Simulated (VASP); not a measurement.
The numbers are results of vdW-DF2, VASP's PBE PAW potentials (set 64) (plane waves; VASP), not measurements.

VASP ran on this input.

**INCAR**
```
SYSTEM = Mg2Sn
PREC = Accurate
ENCUT = 520
EDIFF = 1E-7
NELM = 100
ALGO = Normal
LREAL = .FALSE.
LASPH = .TRUE.
ISMEAR = 0
SIGMA = 0.05
GGA = ML
ZAB_VDW = -1.8867
LUSE_VDW = .TRUE.
AGGAC = 0.0
LMAXMIX = 4
LWAVE = .FALSE.
LCHARG = .FALSE.
LORBIT = 11
ICHARG = 11
```

File KPOINTS:
```
k-points along high-symmetry lines
15
Line-mode
Reciprocal
  0.000000   0.000000   0.000000 ! GAMMA
  0.500000   0.000000   0.500000 ! X

  0.500000   0.000000   0.500000 ! X
  0.625000   0.250000   0.625000 ! U

  0.375000   0.375000   0.750000 ! K
  0.000000   0.000000   0.000000 ! GAMMA

  0.000000   0.000000   0.000000 ! GAMMA
  0.500000   0.500000   0.500000 ! L

  0.500000   0.500000   0.500000 ! L
  0.500000   0.250000   0.750000 ! W

  0.500000   0.250000   0.750000 ! W
  0.500000   0.000000   0.500000 ! X
```

File POSCAR:
```
Mg2Sn
1
    0.0000000000     3.4572737984     3.4572737984
    3.4572737984     0.0000000000     3.4572737984
    3.4572737984     3.4572737984     0.0000000000
Mg Sn
2 1
Direct
  0.2500000000   0.2500000000   0.2500000000
  0.7500000000   0.7500000000   0.7500000000
  0.0000000000   0.0000000000   0.0000000000
```

POTCAR, in this order: Mg Sn_d (PBE.64 set). Program: vasp_std. Read from the step before: CHGCAR.

The resulting files:

### OSZICAR
```
       N       E                     dE             d eps       ncg     rms          rms(c)
DAV:   1     0.929715996303E+02    0.92972E+02   -0.84968E+03  2340   0.140E+03
DAV:   2     0.722575244576E+01   -0.85746E+02   -0.83800E+02  2415   0.296E+02
DAV:   3     0.100348131284E+01   -0.62223E+01   -0.60633E+01  3000   0.804E+01
DAV:   4     0.841074115604E+00   -0.16241E+00   -0.16188E+00  2788   0.140E+01
DAV:   5     0.834782061227E+00   -0.62921E-02   -0.62914E-02  3417   0.251E+00
DAV:   6     0.834581028145E+00   -0.20103E-03   -0.20103E-03  3074   0.357E-01
DAV:   7     0.834578895231E+00   -0.21329E-05   -0.21328E-05  3412   0.401E-02
DAV:   8     0.834578857905E+00   -0.37326E-07   -0.37521E-07  2841   0.508E-03
   1 F= 0.83457886E+00 E0= 0.83660263E+00  d E =-.404754E-02
```

### OUTCAR
```
 val. band max:        3.8544007608   @ k =   0.0357   0.0000   0.0357

 cond. band min:       3.8566789612   @ k =   0.0804   0.0804   0.1607



 k-point     1 :       0.0000    0.0000    0.0000
  band No.  band energies     occupation
      1     -17.0073      2.00000
      2     -17.0073      2.00000
      3     -17.0073      2.00000
      4     -16.9709      2.00000
      5     -16.9709      2.00000
      6      -4.9226      2.00000
      7       3.9122      0.10958
      8       3.9122      0.10958
      9       3.9122      0.10954
     10       4.9131      0.00000
     11       6.0318      0.00000
     12       6.0318      0.00000
     13       6.0318      0.00000

 k-point     2 :       0.0357    0.0000    0.0357
  band No.  band energies     occupation
      1     -17.0073      2.00000
      2     -17.0072      2.00000
      3     -17.0072      2.00000
      4     -16.9708      2.00000
      5     -16.9708      2.00000
      6      -4.9099      2.00000
      7       3.7257      1.99976
      8       3.8544      1.02794
      9       3.8544      1.02783
     10       5.1067      0.00000
     11       5.9020      0.00000
     12       6.1092      0.00000
     13       6.1092      0.00000

 k-point     3 :       0.0714    0.0000    0.0714
  band No.  band energies     occupation
      1     -17.0074      2.00000
      2     -17.0070      2.00000
      3     -17.0070      2.00000
      4     -16.9709      2.00000
      5     -16.9707      2.00000
      6      -4.8719      2.00000
      7       3.3541      2.00000
      8       3.7029      1.99998
      9       3.7029      1.99998
     10       5.4947      0.00000
     11       5.6303      0.00000
     12       6.3190      0.00000
     13       6.3190      0.00000

 k-point     4 :       0.1071    0.0000    0.1071
  band No.  band energies     occupation
      1     -17.0076      2.00000
      2     -17.0067      2.00000
      3     -17.0067      2.00000
      4     -16.9710      2.00000
...
```

The density is held fixed in this step, so its total energy and stress have no physical meaning. Unless said otherwise, spin-orbit coupling is left out, though it shifts the bands of the heavy elements here.

The compound is Mg2Sn in the antifluorite structure. It was relaxed first, which changed the volume by +7 %.
